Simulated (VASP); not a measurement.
## In4AsSb3 (ordered alloy cell): computed properties

Calculation: PBEsol GGA, VASP's PBE PAW potentials (set 64) (plane waves; VASP 6.6.1).

space group: R3m (160)
cell: a = b = 4.5359 Å, c = 44.4707 Å, α = β = 90.00°, γ = 120.00°
volume per atom: 33.01 Å^3/atom
band gap (over mesh and band path): none (metal, semimetal or under 0.01 eV)
density: 5.66 g/cm³

In$_{4}$AsSb$_{3}$ has the trigonal space group R3m, hexagonal axes (No. 160), Pearson symbol hR8. Lattice parameters: a = b = 4.536 Å, c = 44.471 Å, α = β = 90.00°, γ = 120.00°. In1 on 3a is coordinated by 1 As at 2.640 Å and 3 Sb at 2.800 Å (tetrahedral). In2 on 3a has 4 Sb at 2.800–2.815 Å (tetrahedral). In3 on 3a sees 4 Sb at 2.799–2.819 Å (tetrahedral). In4 on 3a is surrounded by 3 As at 2.724 Å and 1 Sb at 2.829 Å (tetrahedral). Sb1 on 3a is coordinated by 4 In at 2.800–2.815 Å (tetrahedral). Sb2 on 3a sees 4 In at 2.800–2.819 Å (tetrahedral). Sb3 on 3a sees 4 In at 2.799–2.829 Å (tetrahedral). As on 3a is surrounded by 4 In at 2.640–2.724 Å (tetrahedral). (Neighbours: up to the widest gap in distance over summed covalent radii, below 1.35, at either atom; cation-cation and far metal-metal contacts left out.)
(The calculation used a cell of 8 atoms; values per cell refer to that cell.)

Unless said otherwise, spin-orbit coupling is left out, though it shifts the bands of the heavy elements here.

The structure was generated: In4AsSb3 was put into an ordered model structure (R3m), which need not be its known phase. It was relaxed first. Symmetry was kept, so distortions that lower it aren't found.
